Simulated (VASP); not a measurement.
# NdN (Fm-3m) in VASP: notebook

NdN is run at these levels: LDA+U; tasks: single point.

Everything below comes from runs of VASP 6.6.1. Logs are shortened: lines on timing, memory, paths and dates and some standing lists are left out, and cuts for length are marked.

## 1. The cell of the first run

Symmetry: Fm-3m, No. 225, cubic system. Conventional cell: a = 5.132 Å, b = 5.132 Å, c = 5.132 Å, α = 90.00°, β = 90.00°, γ = 90.00°. Nd (site symmetry m-3m) has 6 N at 2.57 Å within 3.4 Å. N (site symmetry m-3m) has 6 Nd at 2.57 Å within 3.4 Å.

## 2. Single point, LDA+U, collinear spin

INCAR reads:

```
  PREC = Accurate
  ENCUT = 600
  EDIFF = 1E-6
  ISMEAR = 0
  SIGMA = 0.05
  LREAL = False
  LASPH = True
  NELM = 200
  ALGO = Normal
  ISIF = 2
  LWAVE = False
  LCHARG = True
  ISPIN = 2
  MAGMOM = 2.93 -0.11
  LORBIT = 11
  LMAXMIX = 6
  LDAU = True
  LDAUTYPE = 1
  LDAUL = 3 -1
  LDAUU = 3 0
  LDAUJ = 0.5 0
  LDAUPRINT = 1
  GGA = CA
  LELF = True
  LVHAR = True
  NBANDS = 20
  GGA_COMPAT = False
```

KPOINTS reads:

```
Automatic mesh
0
Gamma
  6 6 6
```

POSCAR reads:

```
NdN
1.0
    0.0000000000      2.5660021500      2.5660021500
    2.5660021500      0.0000000000      2.5660021500
    2.5660021500      2.5660021500      0.0000000000
Nd N
1 1
Direct
    0.5000000000      0.5000000000      0.5000000000
    0.0000000000      0.0000000000      0.0000000000
```

Potentials or basis: VASP PAW PBE potentials, release 64 (Nd, N).

Started as:

```console
cat potpaw_PBE.64/Nd/POTCAR potpaw_PBE.64/N/POTCAR > POTCAR
mpirun -np 1 vasp_std > vasp.out
```

OUTCAR:

```text
PREC = Accurate
   ENCUT = 600
   EDIFF = 1E-6
   ISMEAR = 0
   LREAL = False
   LASPH = True
   NELM = 200
   ISIF = 2
   ISPIN = 2
   LORBIT = 11
   GGA = CA

 ion  position               nearest neighbor table
   1  0.500  0.500  0.500-   2 2.57   2 2.57   2 2.57   2 2.57   2 2.57   2 2.57
   2  0.000  0.000  0.000-   1 2.57   1 2.57   1 2.57   1 2.57   1 2.57   1 2.57

  LATTYP: Found a face centered cubic cell.
 ALAT       =     5.1320043000

  Lattice vectors:

 A1 = (   0.0000000000,   2.5660021500,   2.5660021500)
 A2 = (   2.5660021500,   0.0000000000,   2.5660021500)
 A3 = (   2.5660021500,   2.5660021500,   0.0000000000)

Analysis of symmetry for initial positions (statically):
=====================================================================
 Subroutine PRICEL returns:
 Original cell was already a primitive cell.

 Routine SETGRP: Setting up the symmetry group for a
 face centered cubic supercell.

 Subroutine GETGRP returns: Found 48 space group operations
 (whereof 48 operations were pure point group operations)
 out of a pool of 48 trial point group operations.

The static configuration has the point symmetry O_h .

Analysis of symmetry for dynamics (positions and initial velocities):
=====================================================================
 Subroutine PRICEL returns:
 Original cell was already a primitive cell.

 Routine SETGRP: Setting up the symmetry group for a
 face centered cubic supercell.

 Subroutine GETGRP returns: Found 48 space group operations
 (whereof 48 operations were pure point group operations)
 out of a pool of 48 trial point group operations.

The dynamic configuration has the point symmetry O_h .

Analysis of structural, dynamic, and magnetic symmetry:
=====================================================================
 Subroutine PRICEL returns:
 Original cell was already a primitive cell.

 Routine SETGRP: Setting up the symmetry group for a
 face centered cubic supercell.

 Subroutine GETGRP returns: Found 48 space group operations
 (whereof 48 operations were pure point group operations)
 out of a pool of 48 trial point group operations.

The overall configuration has the point symmetry O_h .

 Subroutine INISYM returns: Found 48 space group operations
 (whereof 48 operations are pure point group operations),
 and found     1 'primitive' translations

----------------------------------------------------------------------------------------

                                     Primitive cell

  volume of cell :      33.7910

  direct lattice vectors                    reciprocal lattice vectors
     0.000000000  2.566002150  2.566002150    -0.194855643  0.194855643  0.194855643
     2.566002150  0.000000000  2.566002150     0.194855643 -0.194855643  0.194855643
     2.566002150  2.566002150  0.000000000     0.194855643  0.194855643 -0.194855643

  length of vectors
[... 117 lines left out ...]

 onsite density matrix

spin component  1

  0.3830 -0.0000 -0.4520  0.0000  0.0000 -0.0000  0.0000
 -0.0000  0.0011  0.0000 -0.0000  0.0000 -0.0000  0.0000
 -0.4520  0.0000  0.6164  0.0000 -0.0000  0.0000 -0.0000
  0.0000 -0.0000  0.0000  0.0328  0.0000 -0.0000 -0.0000
  0.0000  0.0000 -0.0000  0.0000  0.6164  0.0000  0.4520
 -0.0000 -0.0000  0.0000 -0.0000  0.0000  0.9665  0.0000
  0.0000  0.0000 -0.0000 -0.0000  0.4520  0.0000  0.3830

spin component  2

  0.0142  0.0000  0.0072  0.0000 -0.0000  0.0000 -0.0000
  0.0000  0.0007 -0.0000 -0.0000 -0.0000  0.0000 -0.0000
  0.0072 -0.0000  0.0104  0.0000  0.0000 -0.0000  0.0000
  0.0000 -0.0000  0.0000  0.0197 -0.0000  0.0000 -0.0000
 -0.0000 -0.0000  0.0000 -0.0000  0.0104 -0.0000 -0.0072
  0.0000  0.0000 -0.0000  0.0000 -0.0000  0.0049 -0.0000
 -0.0000 -0.0000  0.0000 -0.0000 -0.0072 -0.0000  0.0142

 occupancies and eigenvectors

  o =  0.0007  v =  0.0000  0.0000  0.0000  0.0000  0.0000  0.0000  0.0000 -0.0000  1.0000  0.0000 -0.0000  0.0000  0.0000  0.0000      0.0000  0.0000  0.0000  0.0000  0.0000  0.0000  0.0000  0.0000  0.0000  0.0000  0.0000  0.0000  0.0000  0.0000
  o =  0.0011  v =  0.0000  1.0000  0.0000  0.0000 -0.0000 -0.0000  0.0000  0.0000  0.0000  0.0000  0.0000  0.0000  0.0000  0.0000      0.0000  0.0000  0.0000  0.0000  0.0000  0.0000  0.0000  0.0000  0.0000  0.0000  0.0000  0.0000  0.0000  0.0000
  o =  0.0049  v =  0.0000  0.0000  0.0000  0.0000  0.0000  0.0000  0.0000 -0.0031 -0.0000  0.0040 -0.0000 -0.7906 -0.0008 -0.6124      0.0000  0.0000  0.0000  0.0000  0.0000  0.0000  0.0000  0.0000  0.0000  0.0000  0.0000  0.0000  0.0000  0.0000
  o =  0.0049  v =  0.0000  0.0000  0.0000  0.0000  0.0000  0.0000  0.0000  0.6124  0.0000 -0.7906  0.0000 -0.0040 -0.0008 -0.0031      0.0000  0.0000  0.0000  0.0000  0.0000  0.0000  0.0000  0.0000  0.0000  0.0000  0.0000  0.0000  0.0000  0.0000
  o =  0.0049  v =  0.0000  0.0000  0.0000  0.0000  0.0000  0.0000  0.0000  0.0005 -0.0000 -0.0007 -0.0000 -0.0007  1.0000 -0.0005      0.0000  0.0000  0.0000  0.0000  0.0000  0.0000  0.0000  0.0000  0.0000  0.0000  0.0000  0.0000  0.0000  0.0000
  o =  0.0197  v =  0.0000  0.0000  0.0000  0.0000  0.0000  0.0000  0.0000  0.0001 -0.0000  0.0001 -1.0000  0.0003 -0.0000 -0.0003      0.0000  0.0000  0.0000  0.0000  0.0000  0.0000  0.0000  0.0000  0.0000  0.0000  0.0000  0.0000  0.0000  0.0000
  o =  0.0197  v =  0.0000  0.0000  0.0000  0.0000  0.0000  0.0000  0.0000  0.7906 -0.0000  0.6124  0.0002  0.0011 -0.0000 -0.0014      0.0000  0.0000  0.0000  0.0000  0.0000  0.0000  0.0000  0.0000  0.0000  0.0000  0.0000  0.0000  0.0000  0.0000
  o =  0.0197  v =  0.0000  0.0000  0.0000  0.0000  0.0000  0.0000  0.0000  0.0014 -0.0000  0.0011 -0.0004 -0.6124 -0.0000  0.7906      0.0000  0.0000  0.0000  0.0000  0.0000  0.0000  0.0000  0.0000  0.0000  0.0000  0.0000  0.0000  0.0000  0.0000
  o =  0.0328  v =  0.0000 -0.0000  0.0000  1.0000 -0.0004  0.0000  0.0005  0.0000  0.0000  0.0000  0.0000  0.0000  0.0000  0.0000      0.0000  0.0000  0.0000  0.0000  0.0000  0.0000  0.0000  0.0000  0.0000  0.0000  0.0000  0.0000  0.0000  0.0000
  o =  0.0328  v =  0.0000  0.0000 -0.0000  0.0007  0.6124  0.0000 -0.7906  0.0000  0.0000  0.0000  0.0000  0.0000  0.0000  0.0000      0.0000  0.0000  0.0000  0.0000  0.0000  0.0000  0.0000  0.0000  0.0000  0.0000  0.0000  0.0000  0.0000  0.0000
  o =  0.0328  v = -0.7906  0.0000 -0.6124  0.0000  0.0000 -0.0000  0.0000  0.0000  0.0000  0.0000  0.0000  0.0000  0.0000  0.0000      0.0000  0.0000  0.0000  0.0000  0.0000  0.0000  0.0000  0.0000  0.0000  0.0000  0.0000  0.0000  0.0000  0.0000
  o =  0.9665  v =  0.6124  0.0000 -0.7906  0.0000  0.0000 -0.0000  0.0000  0.0000  0.0000  0.0000  0.0000  0.0000  0.0000  0.0000      0.0000  0.0000  0.0000  0.0000  0.0000  0.0000  0.0000  0.0000  0.0000  0.0000  0.0000  0.0000  0.0000  0.0000
  o =  0.9665  v =  0.0000  0.0000  0.0000 -0.0000  0.7892 -0.0578  0.6113  0.0000  0.0000  0.0000  0.0000  0.0000  0.0000  0.0000      0.0000  0.0000  0.0000  0.0000  0.0000  0.0000  0.0000  0.0000  0.0000  0.0000  0.0000  0.0000  0.0000  0.0000
  o =  0.9665  v =  0.0000  0.0000 -0.0000 -0.0000  0.0457  0.9983  0.0354  0.0000  0.0000  0.0000  0.0000  0.0000  0.0000  0.0000      0.0000  0.0000  0.0000  0.0000  0.0000  0.0000  0.0000  0.0000  0.0000  0.0000  0.0000  0.0000  0.0000  0.0000

 number of electron      19.0000005 magnetization       2.9999027

 Free energy of the ion-electron system (eV)
  ---------------------------------------------------
  ext. energy  EPLUGINS =         0.00000000
  ---------------------------------------------------
  free energy    TOTEN  =       -18.73961992 eV

  energy without entropy =      -18.73919987  energy(sigma->0) =      -18.73940989

 E-fermi :   4.8729     XC(G=0): -11.5796

 val. band max:        4.6155870717   @ k =   0.5000   0.5000   0.0000
 cond. band min:       4.8739857465   @ k =   0.5000   0.5000   0.0000
 fundamental gap:      0.2583986748
 Fermi energy:         4.8728899120

 spin component 1

 k-point     1 :       0.0000    0.0000    0.0000
  band No.  band energies     occupation
      1     -31.4192      1.00000
      2     -12.0300      1.00000
      3     -12.0300      1.00000
      4     -12.0300      1.00000
      5      -7.2295      1.00000
      6       3.5901      1.00000
[... 344 lines left out ...]
      6       2.6213      1.00000
[... 12 lines left out ...]
     19      12.7880      0.00000
     20      13.4291      0.00000
 Fermi energy:         4.8728899120

 spin component 2

 k-point     1 :       0.0000    0.0000    0.0000
  band No.  band energies     occupation
      1     -30.1804      1.00000
      2     -11.0513      1.00000
      3     -11.0513      1.00000
      4     -11.0513      1.00000
      5      -7.2735      1.00000
      6       4.2979      1.00000
[... 357 lines left out ...]
     19      13.4384      0.00000
     20      13.8894      0.00000

------------------------ aborting loop because EDIFF is reached ----------------------------------------

  FORCE on cell =-STRESS in cart. coord.  units (eV):
  Direction    XX          YY          ZZ          XY          YZ          ZX
  --------------------------------------------------------------------------------------
  -------------------------------------------------------------------------------------
  Total       -1.5562668     -1.5562668     -1.5562668     -0.0000000     -0.0000000      0.0000000
  in kB      -73.7893340    -73.7893340    -73.7893340     -0.0000000     -0.0000000      0.0000000
  external PRESSURE =     -73.7893340 kB  Pullay stress =       0.0000000 kB

 VOLUME and BASIS-vectors are now :
 -----------------------------------------------------------------------------
  energy-cutoff  :      600.00
  volume of cell :       33.79
      direct lattice vectors                 reciprocal lattice vectors
     0.000000000  2.566002150  2.566002150    -0.194855643  0.194855643  0.194855643
     2.566002150  0.000000000  2.566002150     0.194855643 -0.194855643  0.194855643
     2.566002150  2.566002150  0.000000000     0.194855643  0.194855643 -0.194855643

 POSITION                                       TOTAL-FORCE (eV/Angst)
 -----------------------------------------------------------------------------------
      2.56600      2.56600      2.56600        -0.000000     -0.000000      0.000000
      0.00000      0.00000      0.00000         0.000000      0.000000     -0.000000
 -----------------------------------------------------------------------------------
    total drift:                               -0.000000     -0.000000      0.000000

  FREE ENERGIE OF THE ION-ELECTRON SYSTEM (eV)
  ---------------------------------------------------
  free  energy   TOTEN  =       -18.7396199187 eV

  energy  without entropy=      -18.7391998693  energy(sigma->0) =      -18.73940989

 total charge

# of ion       s       p       d       f       tot
--------------------------------------------------
    1        1.976   5.395   0.556   3.070  10.997
    2        1.237   2.334   0.000   0.000   3.571
--------------------------------------------------
tot          3.213   7.729   0.556   3.070  14.568

 magnetization (x)

# of ion       s       p       d       f       tot
--------------------------------------------------
    1       -0.006  -0.106   0.046   2.922   2.856
    2       -0.006  -0.076   0.000   0.000  -0.082
--------------------------------------------------
tot         -0.012  -0.182   0.046   2.922   2.774
```

Wall time 75 s (1 thread of AMD EPYC 7R13 (Zen 3), shared host); peak memory 0.16 GiB.

Results:

* Free energy: -18.7396 eV
* Pressure: -7.4 GPa
* Band gap on the k mesh: zero (filled and empty bands touch)
* Net moment: 3.00 μB per cell
* Site moments: Nd +2.86; N -0.08 μB
* Valence electrons inside the program's atomic spheres: Nd 11.00; N 3.57

Levels at points of the mesh, in eV from the Fermi level:
Spin up:
| k point | band 9 | band 10 | band 11 | band 12 | band 13 | band 14 |
| --- | --- | --- | --- | --- | --- | --- |
| (0.00, 0.00, 0.00) | -0.71 | -0.71 | -0.71 | 1.98 | 2.64 | 2.64 |
| (0.50, 0.00, 0.00) | -1.51 | -1.51 | -1.27 | 1.59 | 1.77 | 1.77 |
| (0.50, 0.50, 0.00) | -0.51 | -0.26 | 0.00 | 0.00 | 1.65 | 2.18 |
Spin down:
```
           k point  band 6  band 7  band 8  band 9  band 10  band 11
(0.00, 0.00, 0.00)   -0.57   -0.57   -0.57    2.60     3.06     3.06
(0.50, 0.00, 0.00)   -3.51   -2.24   -2.24    2.64     2.99     2.99
(0.50, 0.50, 0.00)   -0.39   -0.35   -0.35    0.07     2.84     3.20
```

Eigenvalues of the final occupation matrices:
```
    site  spin  trace                         eigenvalues
site 1 f     1   3.00  0.00 0.03 0.03 0.03 0.97 0.97 0.97
site 1 f     2   0.07  0.00 0.00 0.00 0.00 0.02 0.02 0.02
```

Caveat: the magnetic or orbital state may not be the lowest; the cell stands under tension; the PAW data sets were made with another functional, which shifts forces and pressure a little; spin-orbit coupling is left out, which moves the levels of the heavy elements.

## 3. Single point, LDA+U, collinear spin, ferromagnetic start

INCAR reads:

```
SYSTEM = NdN
PREC = Accurate ; ENCUT = 600
EDIFF = 1E-6 ; ISMEAR = 0
SIGMA = 0.05 ; LREAL = .FALSE.
LASPH = .TRUE. ; NELM = 200
ALGO = Normal ; ISIF = 2
LWAVE = .FALSE. ; LCHARG = .FALSE.
ISPIN = 2 ; MAGMOM = 3 0
LORBIT = 11 ; LMAXMIX = 6
LDAU = .TRUE. ; LDAUTYPE = 1
LDAUL = 3 -1 ; LDAUU = 3 0
LDAUJ = 0.5 0 ; LDAUPRINT = 1
GGA = CA ; NBANDS = 20
GGA_COMPAT = .FALSE.
```

KPOINTS reads:

```
Automatic mesh
0
G
  6 6 6
  0 0 0
```

POSCAR is that of step 2.

Potentials or basis: VASP PAW PBE potentials, release 64 (Nd, N).

Started as:

```console
cat potpaw_PBE.64/Nd/POTCAR potpaw_PBE.64/N/POTCAR > POTCAR
mpirun -np 1 vasp_std > vasp.out
```

Run time: 65 s. Hardware: 1 thread of AMD EPYC 7R13 (Zen 3), shared host; peak memory 0.15 GiB.

Results (log left out):

```
Free energy                                           : -18.7396 eV
Pressure                                              : -7.6 GPa
Band gap on the k mesh                                : zero (filled and empty bands touch)
Net moment                                            : -3.00 μB per cell
Site moments                                          : Nd -2.86; N +0.08 μB
Valence electrons inside the program's atomic spheres : Nd 11.00; N 3.57
```

Levels at points of the mesh, in eV from the Fermi level:
Spin up:
```
           k point  band 5  band 6  band 7  band 8  band 9  band 10  band 11  band 12
(0.00, 0.00, 0.00)  -12.15   -0.58   -0.58   -0.58    2.60     3.06     3.06     3.06
(0.50, 0.00, 0.00)  -10.20   -3.51   -2.24   -2.24    2.64     2.99     2.99     3.21
(0.50, 0.50, 0.00)  -12.13   -0.39   -0.35   -0.35    0.07     2.85     3.21     3.21
```
Spin down:
```
           k point  band 8  band 9  band 10  band 11  band 12  band 13  band 14  band 15
(0.00, 0.00, 0.00)   -1.28   -0.71    -0.71    -0.71     1.98     2.64     2.64     2.64
(0.50, 0.00, 0.00)   -2.27   -1.51    -1.51    -1.27     1.59     1.77     1.77     2.43
(0.50, 0.50, 0.00)   -1.51   -0.51    -0.26     0.00     0.00     1.65     2.18     2.18
```

Eigenvalues of the final occupation matrices:
```csv
site,spin,trace,eigenvalues
site 1 f,1,0.07,0.00 0.00 0.00 0.00 0.02 0.02 0.02
site 1 f,2,3.00,0.00 0.03 0.03 0.03 0.97 0.97 0.97
```

Caveat: the magnetic or orbital state may not be the lowest; the cell stands under tension; the PAW data sets were made with another functional, which shifts forces and pressure a little; spin-orbit coupling is left out, which moves the levels of the heavy elements. The state reached can hang on the start; a lower one may exist.

## 4. Single point, LDA+U, collinear spin

INCAR reads:

```
  ALGO = Normal
  EDIFF = 1E-6
  ENCUT = 600
  GGA = CA
  GGA_COMPAT = F
  ISIF = 2
  ISMEAR = 0
  ISPIN = 2
  LASPH = T
  LCHARG = F
  LDAU = T
  LDAUJ = 0.5 0
  LDAUL = 3 -1
  LDAUPRINT = 1
  LDAUTYPE = 1
  LDAUU = 3 0
  LMAXMIX = 6
  LORBIT = 11
  LREAL = F
  LWAVE = F
  MAGMOM = 3.13 -0.22
  NBANDS = 20
  NELM = 200
  NUPDOWN = 2.7
  PREC = Accurate
  SIGMA = 0.05
```

KPOINTS reads:

```
k-points
0
Gamma
  6 6 6
```

POSCAR is that of step 3.

Started as:

```console
cat potpaw_PBE.64/Nd/POTCAR potpaw_PBE.64/N/POTCAR > POTCAR
mpirun -np 1 vasp_std > vasp.out
```

Run time: 64 s. Hardware: 1 thread of AMD EPYC 7R13 (Zen 3), shared host; peak memory 0.15 GiB.

It converged, with:

| Quantity | Value |
| --- | --- |
| Free energy | -18.5612 eV |
| Pressure | -9.1 GPa |
| Net moment | 2.70 μB per cell |
| Site moments | Nd +2.75; N -0.14 μB |
| Valence electrons inside the program's atomic spheres | Nd 10.98; N 3.56 |

Eigenvalues of the final occupation matrices:
| site | spin | trace | eigenvalues |
| --- | --- | --- | --- |
| site 1 f | 1 | 2.96 | 0.00 0.03 0.03 0.03 0.96 0.96 0.96 |
| site 1 f | 2 | 0.09 | 0.00 0.01 0.01 0.01 0.02 0.02 0.02 |

Caveat: the magnetic or orbital state may not be the lowest; the cell stands under tension; the PAW data sets were made with another functional, which shifts forces and pressure a little; spin-orbit coupling is left out, which moves the levels of the heavy elements; the total moment is fixed, so each spin has its own Fermi level and the state may be an excited one.

## 5. Single point, LDA+U, collinear spin, ferrimagnetic start

INCAR reads:

```
  PREC = Accurate
  ENCUT = 600
  EDIFF = 1E-6
  ISMEAR = 0
  SIGMA = 0.05
  LREAL = False
  LASPH = True
  NELM = 200
  ALGO = Normal
  ISIF = 2
  LWAVE = False
  LCHARG = False
  ISPIN = 2
  MAGMOM = 2.95 -0.38
  LORBIT = 11
  NUPDOWN = 2.25
  LMAXMIX = 6
  LDAU = True
  LDAUTYPE = 1
  LDAUL = 3 -1
  LDAUU = 3 0
  LDAUJ = 0.5 0
  LDAUPRINT = 1
  GGA = CA
  NBANDS = 20
  GGA_COMPAT = False
```

KPOINTS reads:

```
Automatic mesh
0
Gamma
  6 6 6
```

POSCAR is that of step 4.

Started as:

```console
cat potpaw_PBE.64/Nd/POTCAR potpaw_PBE.64/N/POTCAR > POTCAR
mpirun -np 1 vasp_std > vasp.out
```

Wall time 64 s (1 thread of AMD EPYC 7R13 (Zen 3), shared host); peak memory 0.15 GiB.

The run converged. Its results:

```yaml
Free_energy: -18.0582 eV
Pressure: -10.9 GPa
Net_moment: 2.25 μB per cell
Site_moments: Nd +2.57; N -0.24 μB
Valence_electrons_inside_the_program's_atomic_spheres: Nd 10.98; N 3.55
```

Eigenvalues of the final occupation matrices:
```csv
site,spin,trace,eigenvalues
site 1 f,1,2.90,0.00 0.02 0.02 0.02 0.94 0.94 0.94
site 1 f,2,0.15,0.01 0.01 0.01 0.03 0.03 0.03 0.03
```

Caveat: the magnetic or orbital state may not be the lowest; the cell stands under tension; the PAW data sets were made with another functional, which shifts forces and pressure a little; spin-orbit coupling is left out, which moves the levels of the heavy elements; the total moment is fixed, so each spin has its own Fermi level and the state may be an excited one. The state reached can hang on the start; a lower one may exist.

[end of part 1 of 2]

The gap in the log of VASP goes by the Fermi energy; the results here count the filled bands.